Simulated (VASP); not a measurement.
Level of theory: LDA (Ceperley-Alder, Perdew-Zunger) with spin-orbit coupling, VASP's LDA PAW potentials (set 64) (plane waves; VASP).

A VASP calculation is set up with these files.

File KPOINTS:
```
kpoints
0
gamma
  12 12 12
0 0 0
```

INCAR:
```
ALGO=Normal   # blocked Davidson
LASPH=T   # aspherical one-centre terms
SYSTEM=YN
SIGMA=0.05   # width (eV)
ISMEAR=0
PREC=Accurate
NELM=100
LSORBIT=T
MAGMOM=6*0
LMAXMIX=4
LWAVE=F
GGA_COMPAT=F
LCHARG=F
EDIFF=1E-6
ENCUT=520   # plane-wave cut-off (eV)
LREAL=F   # projection in real space or not
```

**KPOINTS_OPT**
```
k-points along high-symmetry lines
8
Line-mode
Reciprocal
  0.000000   0.000000   0.000000 ! GAMMA
  0.500000   0.000000   0.500000 ! X

  0.500000   0.000000   0.500000 ! X
  0.625000   0.250000   0.625000 ! U

  0.375000   0.375000   0.750000 ! K
  0.000000   0.000000   0.000000 ! GAMMA

  0.000000   0.000000   0.000000 ! GAMMA
  0.500000   0.500000   0.500000 ! L

  0.500000   0.500000   0.500000 ! L
  0.500000   0.250000   0.750000 ! W

  0.500000   0.250000   0.750000 ! W
  0.500000   0.000000   0.500000 ! X
```

**POSCAR**
```
YN
1
    0.0000000000     2.4111855925     2.4111855925
    2.4111855925     0.0000000000     2.4111855925
    2.4111855925     2.4111855925     0.0000000000
Y N
1 1
Direct
  0.0000000000   0.0000000000   0.0000000000
  0.5000000000   0.5000000000   0.5000000000
```

POTCAR, in this order: Y_sv N (LDA.64 set). Program: vasp_ncl.

What VASP printed:

**OSZICAR**
```
       N       E                     dE             d eps       ncg     rms          rms(c)
DAV:   1     0.743273676819E+02    0.74327E+02   -0.83171E+03  3456   0.135E+03
DAV:   2    -0.183182658214E+02   -0.92646E+02   -0.85795E+02  4432   0.304E+02
DAV:   3    -0.234067431603E+02   -0.50885E+01   -0.50448E+01  5608   0.567E+01
DAV:   4    -0.235856434567E+02   -0.17890E+00   -0.17881E+00  4184   0.862E+00
DAV:   5    -0.235885744392E+02   -0.29310E-02   -0.29308E-02  4688   0.103E+00    0.355E+01
DAV:   6    -0.201514223447E+02    0.34372E+01   -0.17366E+01  4176   0.314E+01    0.370E+01
DAV:   7    -0.199800801541E+02    0.17134E+00   -0.16414E+00  4400   0.930E+00    0.256E+01
DAV:   8    -0.199486133386E+02    0.31467E-01   -0.34348E-01  4200   0.490E+00    0.584E+00
DAV:   9    -0.199382120385E+02    0.10401E-01   -0.50506E-02  4608   0.154E+00    0.126E+00
DAV:  10    -0.199377967537E+02    0.41528E-03   -0.15247E-03  4144   0.343E-01    0.441E-01
DAV:  11    -0.199377281636E+02    0.68590E-04   -0.84567E-04  4408   0.290E-01    0.187E-01
DAV:  12    -0.199377328269E+02   -0.46633E-05   -0.10701E-04  4128   0.102E-01    0.662E-02
DAV:  13    -0.199377283218E+02    0.45051E-05   -0.13823E-05  4984   0.333E-02    0.111E-02
DAV:  14    -0.199377282824E+02    0.39425E-07   -0.89629E-07  2840   0.866E-03
   1 F= -.19937728E+02 E0= -.19937685E+02  d E =-.862595E-04  mag=     0.0000    -0.0000    -0.0000
       N       E                     dE             ncg
```

File OUTCAR:
```
------------------------ aborting loop because EDIFF is reached ----------------------------------------
  FORCE on cell =-STRESS in cart. coord.  units (eV):
  Direction    XX          YY          ZZ          XY          YZ          ZX
  --------------------------------------------------------------------------------------
  Total       -0.0206524     -0.0206524     -0.0206524      0.0000000     -0.0000000      0.0000000
  in kB       -1.1802113     -1.1802113     -1.1802113      0.0000000     -0.0000000      0.0000000
  external PRESSURE =      -1.1802113 kB  Pullay stress =       0.0000000 kB
  volume of cell :       28.04
      direct lattice vectors                 reciprocal lattice vectors
     0.000000000  2.411185592  2.411185592    -0.207366866  0.207366866  0.207366866
     2.411185592  0.000000000  2.411185592     0.207366866 -0.207366866  0.207366866
     2.411185592  2.411185592  0.000000000     0.207366866  0.207366866 -0.207366866
 POSITION                                       TOTAL-FORCE (eV/Angst)
 -----------------------------------------------------------------------------------
      0.00000      0.00000      0.00000        -0.000000     -0.000000     -0.000000
      2.41119      2.41119      2.41119         0.000000      0.000000      0.000000
 -----------------------------------------------------------------------------------
    total drift:                                0.000000      0.000000      0.000000
  FREE ENERGIE OF THE ION-ELECTRON SYSTEM (eV)
  ---------------------------------------------------
  free  energy   TOTEN  =       -19.9377282824 eV

  energy  without entropy=      -19.9376420229  energy(sigma->0) =      -19.93768515

 Ion:    1  E_soc:     -0.0998530

 Ion:    2  E_soc:     -0.0001719
```
(Selected blocks of OUTCAR.)

The compound is YN in the rock salt structure. It was relaxed first.
